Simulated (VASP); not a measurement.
OSZICAR of a VASP run on ZnTe (zinc blende):

File OSZICAR:
```
       N       E                     dE             d eps       ncg     rms          rms(c)
DAV:   1     0.804165556855E+02    0.80417E+02   -0.84749E+03   520   0.145E+03
DAV:   2    -0.395564214714E+00   -0.80812E+02   -0.77534E+02   540   0.263E+02
DAV:   3    -0.528551753152E+01   -0.48900E+01   -0.48719E+01   665   0.633E+01
DAV:   4    -0.535930578461E+01   -0.73788E-01   -0.73767E-01   605   0.789E+00
DAV:   5    -0.536099184165E+01   -0.16861E-02   -0.16861E-02   623   0.985E-01    0.451E+00
DAV:   6    -0.519524197635E+01    0.16575E+00   -0.58206E-01   641   0.215E+01    0.357E+00
DAV:   7    -0.518536467362E+01    0.98773E-02   -0.11002E-01   580   0.382E+00    0.142E+00
DAV:   8    -0.518542952763E+01   -0.64854E-04   -0.45706E-03   654   0.686E-01    0.378E-01
DAV:   9    -0.518568023249E+01   -0.25070E-03   -0.10444E-03   575   0.326E-01    0.127E-01
DAV:  10    -0.518569882959E+01   -0.18597E-04   -0.74661E-05   620   0.876E-02    0.983E-02
DAV:  11    -0.518575548946E+01   -0.56660E-04   -0.97625E-05   545   0.670E-02    0.541E-02
DAV:  12    -0.518575609707E+01   -0.60761E-06   -0.42797E-06   651   0.318E-02    0.196E-02
DAV:  13    -0.518575639103E+01   -0.29396E-06   -0.24176E-07   516   0.518E-03    0.153E-02
DAV:  14    -0.518575726195E+01   -0.87092E-06   -0.97052E-07   545   0.629E-03    0.128E-03
DAV:  15    -0.518575728933E+01   -0.27379E-07   -0.20636E-08   425   0.178E-03
   1 F= -.51857573E+01 E0= -.51857573E+01  d E =-.167953E-15
```

Question: Which electronic solver shows in the log?

Answer: It is blocked Davidson (ALGO = Normal, or the opening steps of other solvers). The INCAR had ALGO = Normal.

Question: Can the final energy be trusted as converged?

Answer: The calculation finished and met its thresholds. It stopped with EDIFF = 1E-7, NELM = 100 (PBE GGA, plane waves, VASP's PBE PAW potentials (set 64)).

The compound is ZnTe in the zinc blende structure. It was relaxed first.
